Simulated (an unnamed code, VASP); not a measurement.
# Ga2S3 in two plane-wave programs

One calculation is typed for both programs; each brings its own data sets. How far apart do they land? The cell is taken from a series of runs on this material, whose earlier steps may have relaxed, scaled, displaced or heated it; both programs get it as it stands.

Calculated with the unnamed code; plane waves, with VASP 6.6.1 beside it; PBE0.

**1. The structure**

The cell holds 5 atoms: 3 S and 2 Ga. Cell: a = 3.646 Å, b = 3.646 Å, c = 35.100 Å, α = 90.0°, β = 90.0°, γ = 120.0°. Vacuum lies along c.

Structure file:

```cif
data_structure
_symmetry_space_group_name_H-M 'P 1'
_symmetry_Int_Tables_number 1
_cell_length_a 3.6458
_cell_length_b 3.6458
_cell_length_c 35.1000
_cell_angle_alpha 90.000
_cell_angle_beta 90.000
_cell_angle_gamma 120.000
_cell_volume 404.04
loop_
_atom_site_label
_atom_site_type_symbol
_atom_site_fract_x
_atom_site_fract_y
_atom_site_fract_z
_atom_site_occupancy
S1 S 0.00000 0.00000 0.58478 1
S2 S 0.33333 0.66667 0.49167 1
S3 S 0.00000 0.00000 0.41522 1
Ga4 Ga 0.33333 0.66667 0.55482 1
Ga5 Ga 0.66667 0.33333 0.44761 1
```

**2. VASP: single point, PBE0**

With cell and atoms fixed, the geometry can't cause a difference; cores, projectors, grids and the points listed under the comparison can.

Lines of VASP's logs that name or quote its potential files are left out.

The run reads the wave functions of an earlier VASP run, which isn't shown here.

File INCAR:

```
SYSTEM = Ga2S3
PREC = Accurate
ENCUT = 400
EDIFF = 1E-06
NELM = 100
ISMEAR = 0
SIGMA = 0.01
LREAL = .FALSE.
ALGO = Normal
LHFCALC = .TRUE.
AEXX = 0.25
GGA = PE
LASPH = .TRUE.
NBANDS = 28
PRECFOCK = Fast
LORBIT = 11
LWAVE = .FALSE.
LCHARG = .FALSE.
ISIF = 2
LDIPOL = .TRUE.
IDIPOL = 3
DIPOL = 0.5 0.5 0.499
LVHAR = .TRUE.
```

File POSCAR:

```
Ga2S3
1.0
    3.6458057000      0.0000000000      0.0000000000
   -1.8229028500      3.1573603534      0.0000000000
    0.0000000000      0.0000000000     35.1000000000
S Ga
3 2
Direct
    0.0000000000      0.0000000000      0.5847783428
    0.3333333333      0.6666666667      0.4916661319
    0.0000000000      0.0000000000      0.4152216572
    0.3333333333      0.6666666667      0.5548184617
    0.6666666667      0.3333333333      0.4476090537
```

File KPOINTS:

```
Automatic mesh
0
Gamma
6 6 1
0 0 0
```

Potentials, in the order of the species: S and Ga_d (PBE family, release 64).

On the command line:

```bash
$ export OMP_NUM_THREADS=4
$ mpirun -np 1 vasp_std
```

Numbers of over 12 decimals in the logs are rounded to 6 here.

What it wrote:

```text
[banner, memory and clock lines left out]
running    1 mpi-ranks, on    1 nodes
 distrk:  each k-point on    1 cores,    1 groups
 distr:  one band on    1 cores,    1 groups
 Offloading initialized ...    1 GPUs detected
 POSCAR found type information on POSCAR S Ga
 POSCAR found :  2 types and       5 ions
 LDA part: xc-table for (Slater+PW92), standard interpolation
 found WAVECAR, reading the header
 POSCAR, INCAR and KPOINTS ok, starting setup
 FFT: planning ... GRIDC
 FFT: planning ... GRID_SOFT
 FFT: planning ... GRID
 reading WAVECAR
 the WAVECAR file was read successfully
 initial charge from wavefunction
 entering main loop
       N       E                     dE             d eps       ncg     rms          rms(c)
DAV:   1    -0.279402568751E+02   -0.27940E+02   -0.13051E+00   560   0.226E+01    0.131E+00
DAV:   2    -0.279604607320E+02   -0.20204E-01   -0.21097E-01   568   0.433E+00    0.137E+00
DAV:   3    -0.279566939553E+02    0.37668E-02   -0.20402E-02   632   0.141E+00    0.109E+00
DAV:   4    -0.279551097877E+02    0.15842E-02   -0.36869E-03   480   0.530E-01    0.635E-01
DAV:   5    -0.279546830305E+02    0.42676E-03   -0.74530E-04   496   0.186E-01    0.350E-01
DAV:   6    -0.279545426582E+02    0.14037E-03   -0.13285E-04   520   0.859E-02    0.196E-01
DAV:   7    -0.279544905321E+02    0.52126E-04   -0.38168E-05   484   0.422E-02    0.103E-01
DAV:   8    -0.279544732526E+02    0.17280E-04   -0.13595E-05   440   0.210E-02    0.531E-02
DAV:   9    -0.279544686943E+02    0.45582E-05   -0.47541E-06   416   0.122E-02    0.282E-02
DAV:  10    -0.279544687326E+02   -0.38282E-07   -0.21320E-06   404   0.861E-03
   1 F= -.27954469E+02 E0= -.27954469E+02  d E =-.281138E-61
```

From OUTCAR (step 2):

```text
ion  position               nearest neighbor table
   1  0.000  0.000  0.585-   4 2.35   4 2.35   4 2.35
   2  0.333  0.667  0.492-   4 2.22   5 2.61   5 2.61   5 2.61
   3  0.000  0.000  0.415-   5 2.39   5 2.39   5 2.39
   4  0.333  0.667  0.555-   2 2.22   1 2.35   1 2.35   1 2.35
   5  0.667  0.333  0.448-   3 2.39   3 2.39   3 2.39   2 2.61   2 2.61   2 2.61

  LATTYP: Found a hexagonal cell.
 ALAT       =     3.6458057000
 C/A-ratio  =     9.6275015424

 Subroutine GETGRP returns: Found  6 space group operations
 (whereof  6 operations were pure point group operations)

The static configuration has the point symmetry C_3v.

 Found      7 irreducible k-points:

   k-points           NKPTS =      7   k-points in BZ     NKDIM =     36   number of bands    NBANDS=     28

   dimension x,y,z NGX =    24 NGY =   24 NGZ =  240
   dimension x,y,z NGXF=    48 NGYF=   48 NGZF=  480

   ENCUT  =  400.0 eV  29.40 Ry    5.42 a.u.   5.95  5.95 57.24*2*pi/ulx,y,z

   NELECT =      44.0000    total number of electrons

 k-points in reciprocal lattice and weights: Automatic mesh
   0.00000000  0.00000000  0.00000000       0.028
   0.16666667  0.00000000  0.00000000       0.167
   0.33333333  0.00000000  0.00000000       0.167
   0.50000000  0.00000000  0.00000000       0.083
   0.16666667  0.16666667  0.00000000       0.167
   0.33333333  0.16666667  0.00000000       0.333
   0.33333333  0.33333333  0.00000000       0.056

  exchange ACFDT corr.  =         0.00000000  see jH, gK, PRB 81, 115126

 dipolmoment           0.000000      0.000000     -0.113104 electrons x Angstroem

 average (electrostatic) potential at core
       1 -91.3958       2 -90.1531       3 -89.7630       4 -66.8644       5 -65.8924

 E-fermi :  -4.4477

 k-point     1 :       0.0000    0.0000    0.0000
  band No.  band energies     occupation
    ...
     18      -5.6597      2.00000
     19      -4.9059      2.00000
     20      -4.9059      2.00000
     21      -4.7822      2.00000
     22      -4.7822      2.00000
     23      -1.2756      0.00000
     24       0.1514      0.00000
     25       1.5429      0.00000
     26       1.7227      0.00000
     27       2.0085      0.00000
    ...

 k-point     2 :       0.1667    0.0000    0.0000
  band No.  band energies     occupation
    ...
     18      -6.7297      2.00000
     19      -5.7894      2.00000
     20      -5.6725      2.00000
     21      -5.3470      2.00000
     22      -4.5638      2.00000
     23      -0.3045      0.00000
     24       0.6256      0.00000
     25       1.4412      0.00000
     26       2.0959      0.00000
     27       2.4127      0.00000
    ...

 k-point     3 :       0.3333    0.0000    0.0000
  band No.  band energies     occupation
    ...
     18      -7.5882      2.00000
     19      -6.6481      2.00000
     20      -6.4742      2.00000
     21      -5.4577      2.00000
     22      -4.7302      2.00000
     23      -0.8037      0.00000
     24      -0.1526      0.00000
     25       0.9008      0.00000
     26       2.6266      0.00000
     27       3.2946      0.00000
    ...

  Total       -1.8025166     -1.8025166     -2.0433049      0.0000000      0.0000000      0.0000000
  in kB       -7.1476794     -7.1476794     -8.1024986      0.0000000      0.0000000      0.0000000
  external PRESSURE =      -7.4659524 kB  Pullay stress =       0.0000000 kB

  energy-cutoff  :      400.00
  volume of cell :      404.04
      direct lattice vectors                 reciprocal lattice vectors
     3.645805700  0.000000000  0.000000000     0.274287793  0.158360131 -0.000000000
    -1.822902850  3.157360353  0.000000000     0.000000000  0.316720263  0.000000000
     0.000000000  0.000000000 35.100000000     0.000000000 -0.000000000  0.028490028

 POSITION                                       TOTAL-FORCE (eV/Angst)
 -----------------------------------------------------------------------------------
      0.00000      0.00000     20.52572         0.000000     -0.000000     -0.327395
     -0.00000      2.10491     17.25748        -0.000000     -0.000000      0.211243
      0.00000      0.00000     14.57428        -0.000000     -0.000000      0.409534
     -0.00000      2.10491     19.47413        -0.000000      0.000000     -0.041238
      1.82290      1.05245     15.71108        -0.000000     -0.000000     -0.252145
 -----------------------------------------------------------------------------------
    total drift:                               -0.000000     -0.000015      0.003110

  FREE ENERGIE OF THE ION-ELECTRON SYSTEM (eV)
  ---------------------------------------------------
  free  energy   TOTEN  =       -27.9544687326 eV

  energy  without entropy=      -27.9544687326  energy(sigma->0) =      -27.95446873

 vacuum level on the upper side and lower side of the slab         1.614         3.392

 total charge
# of ion       s       p       d       tot
------------------------------------------
    1        1.334   2.397   0.000   3.731
    2        1.335   2.414   0.000   3.749
    3        1.343   2.373   0.000   3.716
    4        0.788   0.749  10.067  11.605
    5        0.724   0.637  10.071  11.432
--------------------------------------------------
tot          5.524   8.571  20.139  34.233

[... 3 further parts left out ...]
```

**3. The unnamed code: single point, PBE0**

The unnamed code runs on its PAW soft_1 files.

The same cell, functional and mesh now go to the unnamed code, which takes its cutoff from its data sets.

File input.yaml:

```yaml
crystal:
  lattice:
    - [3.6458057, 0.0, 0.0]
    - [-1.82290285, 3.1573603534, 0.0]
    - [0.0, 0.0, 35.1]
  atoms:
    - { symbol: S, position: [0.0, 0.0, 0.5847783428] }
    - { symbol: Ga, position: [0.3333333333, 0.6666666667, 0.5548184617] }
    - { symbol: S, position: [0.3333333333, 0.6666666667, 0.4916661319] }
    - { symbol: Ga, position: [0.6666666667, 0.3333333333, 0.4476090537] }
    - { symbol: S, position: [0.0, 0.0, 0.4152216572] }
  periodic: [true, true, false]
kpoints:
  mp_grid: { grid: [6, 6, 1] }
  band_path:
    path:
      - [0.0, 0.0, 0.0]
      - [0.5, 0.0, 0.0]
      - [0.3333333333, 0.3333333333, 0.0]
      - [0.15, 0.0, 0.0]
    npoints: 1
hamiltonian:
  xc: pbe0
  pseudopotentials: { kind: paw, paw: { folder: soft_1 } }
scf:
  occupations: { method: fixed }
  n_extra_bands: 5
output:
  eigenvalues: true
  write_density: true
  write_potential: true
  elf: true
  volumetric_format: npy
```

On the command line:

```bash
$ dft run input.yaml --threads 4 --pin off --max-ram 17510MiB --backend cpu --events-out ev --progress --plain --runs-dir out
```

What it wrote:

```text
scf.n_extra_bands = 5 over 22 filled bands (N_el = 44.0): the run solves 27 bands
Engine: dft, aarch64-unknown-linux-gnu
Pseudopotentials: kind: paw
Pseudopotential: S, paw, valence charge 6, recommended cutoff 420 eV (normal), soft_1/S.paw
Pseudopotential: Ga, paw, valence charge 13, recommended cutoff 420 eV (normal), soft_1/Ga.paw
Functional definition: PBE0
  parameter a = 0.25
  parameter kappa = 0.804
  parameter beta = 0.066725
  exchange = (1 - a)*pbe_x(kappa = kappa, mu = beta*pi^2/3) + a*exact_x
  correlation = pbe_c(beta = beta)
davidson cushion auto → on  (no smearing: the cushion is to keep the highest requested band from converging to the state above it; pin scf.eigensolver.cushion to override)
Crystal: 5 atoms, lattice volume = 404.040 Å³
Basis set: ecut = 420 eV, 7797 PW (Γ)
Bands: 27, of which v1, the nominal top of the filled ones, is band 22 counted from 1 (21 counted from 0)
Symmetry: 6 space group operations
Space group: P3m1 (ITA 156), of the structure as read, at distance tolerance 7.4e-5 Å
k-points: 7 of 36 (time reversal used)
Non-local potential: S, projectors of the file, l = 0: 2, l = 1: 2, l = 2: 1
Non-local potential: Ga, projectors of the file, l = 0: 2, l = 1: 2, l = 2: 3, l = 3: 1
PAW form: soft (Blöchl's): semilocal exchange-correlation on the pseudo side does not see the compensation charge
PAW frozen core: S, regenerated for the run's functional, and the local potential with it (the file was generated under x = pbe(κ = 0.804, μ = 0.219515), c = pbe(β = 0.066725))
PAW frozen core: Ga, regenerated for the run's functional, and the local potential with it (the file was generated under x = pbe(κ = 0.804, μ = 0.219515), c = pbe(β = 0.066725))
PAW one-centre angular grid: S, 110 points (default); XC on 64 Gauss nodes
PAW one-centre angular grid: Ga, 590 points (default); XC on 64 Gauss nodes
Initial density: superposition of atomic densities (neutral atoms: chi_scale 0, normalization atom)
Initial wavefunctions: pseudopotential atomic-orbital guess
Functional: x = pbe(κ = 0.804, μ = 0.219515), c = pbe(β = 0.066725), warm-up for x = 0.75 pbe(κ = 0.804, μ = 0.219515) + 0.25 exact, c = pbe(β = 0.066725)
iter 1 solved again at ethr=8.18e-3 eV; its pass at ethr=1.00e-1 eV (dr2=3.60e0 eV) is discarded
SCF iter   1: F=—  HF=-10276.025456 eV  |F-HF|=—  |Δ(HF+E_count)|=         —  Δρ=2.51e-2  dr2=3.45e0  ethr=8.18e-3  ⟨swp⟩=4.6  Hψ=1064  notcnv=0
preconditioner: auto → none  [insulator: Δε(μ)=2.475 eV  Ē_g=13.298 eV  n_scr=20 (ndim 8)  ℏωp=12.3 eV  f_vac=0.721]
SCF iter   2: F=—  HF=-10276.624890 eV  |F-HF|=—  |Δ(HF+E_count)|=   5.99e-1  Δρ=2.32e-2  dr2=5.61e1  ethr=7.84e-3  ⟨swp⟩=6.9  Hψ=582  notcnv=0  defer=7  recentre
SCF iter   3: F=—  HF=-10276.017287 eV  |F-HF|=—  |Δ(HF+E_count)|=   6.08e-1  Δρ=1.94e-2  dr2=5.23e0  ethr=7.84e-3  ⟨swp⟩=5.9  Hψ=547  notcnv=0  defer=2
SCF iter   4: F=—  HF=-10275.537481 eV  |F-HF|=—  |Δ(HF+E_count)|=   4.80e-1  Δρ=1.51e-2  dr2=2.17e0  ethr=7.84e-3  ⟨swp⟩=2.4  Hψ=424  notcnv=0
iter 5 solved again at ethr=2.64e-4 eV; its pass at ethr=4.93e-3 eV (dr2=1.16e-1 eV) is discarded
SCF iter   5: F=—  HF=-10275.237424 eV  |F-HF|=—  |Δ(HF+E_count)|=   3.00e-1  Δρ=7.24e-3  dr2=1.17e-1  ethr=2.64e-4  ⟨swp⟩=4.0  Hψ=902  notcnv=0  defer=2
SCF iter   6: F=—  HF=-10275.321260 eV  |F-HF|=—  |Δ(HF+E_count)|=   8.38e-2  Δρ=3.18e-3  dr2=7.63e-1  ethr=2.64e-4  ⟨swp⟩=5.9  Hψ=580  notcnv=0  defer=1  recentre
SCF iter   7: F=—  HF=-10275.260926 eV  |F-HF|=—  |Δ(HF+E_count)|=   6.03e-2  Δρ=2.40e-3  dr2=2.10e-1  ethr=2.64e-4  ⟨swp⟩=3.0  Hψ=440  notcnv=0  defer=1
SCF iter   8: F=—  HF=-10275.264746 eV  |F-HF|=—  |Δ(HF+E_count)|=   3.82e-3  Δρ=1.54e-3  dr2=2.27e-1  ethr=2.64e-4  ⟨swp⟩=2.1  Hψ=421  notcnv=0
[...]
SCF 1 stopped early in 12 iterations: F = -10275.240494 eV  dr2 = 1.51e-5
  greatest PAW one-centre occupation: 0.996 electrons in one spin orbital (limit 2), on the Ga atom at site 3 (counted from 0), in its partial waves of l = 2
Initial density: handed on by an earlier stage of this run
Initial wavefunctions: those handed on with the density
Functional: x = 0.75 pbe(κ = 0.804, μ = 0.219515) + 0.25 exact, c = pbe(β = 0.066725)
Frozen-core exchange: fock
[...]
preconditioner: auto → none  [insulator: Δε(μ)=3.329 eV  Ē_g=16.934 eV  n_scr=20 (ndim 8)  ℏωp=12.3 eV  f_vac=0.727]
SCF iter   2: F=—  HF=-10278.599840 eV  |F-HF|=—  |Δ(HF+E_count)|=   2.60e-2  Δρ=1.04e-3  dr2=9.10e-3  ethr=3.44e-7  ⟨swp⟩=8.6  Hψ=1022  notcnv=0  defer=5
SCF iter   3: F=—  HF=-10278.626575 eV  |F-HF|=—  |Δ(HF+E_count)|=   2.67e-2  Δρ=1.18e-3  dr2=3.52e-3  ethr=3.44e-7  ⟨swp⟩=7.3  Hψ=974  notcnv=0  defer=4
SCF iter   4: F=—  HF=-10278.625715 eV  |F-HF|=—  |Δ(HF+E_count)|=   8.59e-4  Δρ=2.97e-4  dr2=3.99e-4  ethr=3.44e-7  ⟨swp⟩=4.4  Hψ=708  notcnv=0  defer=1
SCF iter   5: F=—  HF=-10278.626625 eV  |F-HF|=—  |Δ(HF+E_count)|=   9.10e-4  Δρ=2.12e-4  dr2=1.49e-4  ethr=3.44e-7  ⟨swp⟩=5.3  Hψ=690  notcnv=0  defer=3
SCF iter   6: F=-10278.626589 eV  HF=-10278.626591 eV  |F-HF|=1.34e-6  |Δ(HF+E_count)|=   3.48e-5  Δρ=2.61e-5  dr2=1.52e-5  ethr=3.10e-7  ⟨swp⟩=3.3  Hψ=487  notcnv=0
SCF 2 stopped early in 6 iterations: F = -10278.626589 eV  dr2 = 1.52e-5
hybrid outer 1: dexx = +3.263e-2 eV, tail = 1.04e-4 eV
Frozen-core exchange: fock
SCF iter   1: F=—  HF=-10278.626012 eV  |F-HF|=—  |Δ(HF+E_count)|=         —  Δρ=2.20e-5  dr2=2.04e-6  ethr=1.18e-6  ⟨swp⟩=4.3  Hψ=463  notcnv=0
preconditioner: auto → none  [insulator: Δε(μ)=3.278 eV  Ē_g=16.816 eV  n_scr=20 (ndim 8)  ℏωp=12.3 eV  f_vac=0.728]
SCF iter   2: F=—  HF=-10278.626018 eV  |F-HF|=—  |Δ(HF+E_count)|=   6.10e-6  Δρ=1.70e-5  dr2=1.67e-6  ethr=3.47e-9  ⟨swp⟩=6.4  Hψ=866  notcnv=0  defer=12
iter 3 solved again at ethr=2.26e-10 eV; its pass at ethr=3.47e-9 eV (dr2=9.94e-8 eV) is discarded
SCF iter   3: F=—  HF=-10278.626018 eV  |F-HF|=—  |Δ(HF+E_count)|=   4.95e-7  Δρ=5.39e-6  dr2=1.61e-7  ethr=2.26e-10  ⟨swp⟩=3.4  Hψ=954  notcnv=0  defer=2
SCF iter   4: F=-10278.626018 eV  HF=-10278.626018 eV  |F-HF|=4.70e-8  |Δ(HF+E_count)|=   4.57e-7  Δρ=3.24e-6  dr2=6.23e-8  ethr=2.25e-10  ⟨swp⟩=5.7  Hψ=684  notcnv=0  defer=6
SCF 3 converged in 4 iterations: F = -10278.626018 eV  dr2 = 6.23e-8
hybrid outer 2: dexx = +4.445e-6 eV, tail = 2.18e-7 eV, Δε = 2.44e-3 eV (about 1.30e-4 eV left of the loop's levels)
NSCF: frozen V_eff on 4 k-points
WARN: The output density's exchange-correlation potential varies sharply where the density is thin. Do not read a vacuum level from v_tot or v_xc, or from such a field of the output density. On a cell that repeats whose density bears no net charge and no dipole along the vacuum's axis use v_es (v_loc + v_h of the components); under efield.dipole_correction with no amplitude use v_es + v_field, which holds any externa [...]
hybrid SCF converged: 2 outer / 10 inner (+12 warm-up), last move |dexx| = 4.45e-6 eV, tail = 2.18e-7 eV
Stability not checked: this state was not tested for a lower state beside it, because the functional holds exact exchange (a hybrid, or Hartree-Fock), whose exchange loop this test does not read (fock_operator; see scf.lower_state_search)
Free energy (F): -10278.626018 eV
Frozen-core exchange: fock
Harris-Foulkes:  -10278.626018 eV  (|F-HF|=4.70e-8)
Internal energy: -10278.626018 eV  (E = F + TS)
E sigma→0 (E₀):  -10278.626018 eV
Fermi energy:    -7.122390 eV
--- Per-component energies (eV) ---
  E_band       = -793.695730
  E_kinetic    = 534.959864
  E_local      = -98898.817263  (includes V_loc(G=0)·N_el)
  E_nonlocal   = -76.424036
  E_hartree    = 49489.271466
  E_xc         = -300.468032
  E_vxc        = -275.367859  (∫ρ·V_xc dr)
  E_exx        = -148.274897  (= α·E_x^exact, valence–valence)
  E_paw        = -5765.528383  (= ΣΔE_a)
  E_vpaw       = -760.036003  (= ΣTr[D̂ρ^β])
  E_aug_tail   = -0.000427  (compensation charges beyond the density's cutoff)
  E_ewald      = 44886.795469
  E_core_change = -0.139781  (= ΣΔE_core)
  E_smearing   = -0.000000  (= −TS)
  E_closure    = 0.000000  (closes the sum)
  Σ components = -10278.626018   (vs F -10278.626018, Δ=3.64e-12)
--- Band table (eV; the first three rows and the last of 7) ---
  k-point 0: bands = [... 18 lower, -7.4620, -7.4620, -7.3434, -7.3434, -3.8433, -2.4215, -1.0316, -0.8106, ... 1 higher]
  k-point 1: bands = [... 18 lower, -8.3462, -8.2322, -7.9060, -7.1224, -2.8645, -1.9389, -1.1177, -0.4409, ... 1 higher]
  k-point 2: bands = [... 18 lower, -9.1986, -9.0345, -8.0137, -7.2894, -3.3589, -2.7112, -1.6565, 0.0565, ... 1 higher]
  k-point 6: bands = [... 18 lower, -10.0412, -9.7726, -9.0828, -7.5268, -2.9108, -2.0382, -0.5531, 0.3921, ... 1 higher]
  the weakly bound empty levels are not read free of the cell's end (exact_exchange)
```

Run time: 1.7 min. Hardware: 4 threads of Arm Neoverse V2, shared host; peak memory 5.6 GiB.

**4. Comparison**

Known differences besides the potentials themselves: exact exchange at q = 0 is treated differently, which shows on coarse meshes; VASP keeps PBE cores, the unnamed code makes them for the functional; fixed occupations in the unnamed code, narrow Gaussian smearing in VASP; the unnamed code cuts the interaction across the vacuum, VASP repeats the sheet with a dipole correction (LDIPOL); the cutoff is 420 eV in the unnamed code and 400 eV in VASP; VASP takes a coarser grid for exact exchange (PRECFOCK = Fast). Total energies have different zeros and are not compared.

Both answers:

```csv
quantity,unnamed code,VASP,difference
gap on the k mesh (eV),3.279,3.288,-0.009
```

A gap on the mesh is an upper bound, since the band edges may lie between its points. Where the cell holds vacuum, a pressure given here is an average over it and none of the material.

**5. Results**

| Item | Value |
| --- | --- |
| difference in gap on the k mesh (single point, PBE0) | -0.0091 eV |

**Reading.** The difference in gap on the k mesh is -0.0091 eV (single point, PBE0), within the 0.08 eV picked in this series as the mark of a large difference. Such differences can come from data sets, numerical settings and the points named under the comparisons, not from the functional's error against experiment.

[Lines on the potential files, build, host, timing and source positions are cut from VASP's logs without a mark.]

[Logs are printed without paths, hosts, clocks, repeated set-up lines and the standing remarks that a program may print on its own settings, such as how far it seeks lower states.]

[Hosts, paths, dates, database ids (printed as entryN), source tags and the programs' standing remarks are cut or masked in the printed files.]

[VASP runs that did not converge can be left out without a line of their own.]
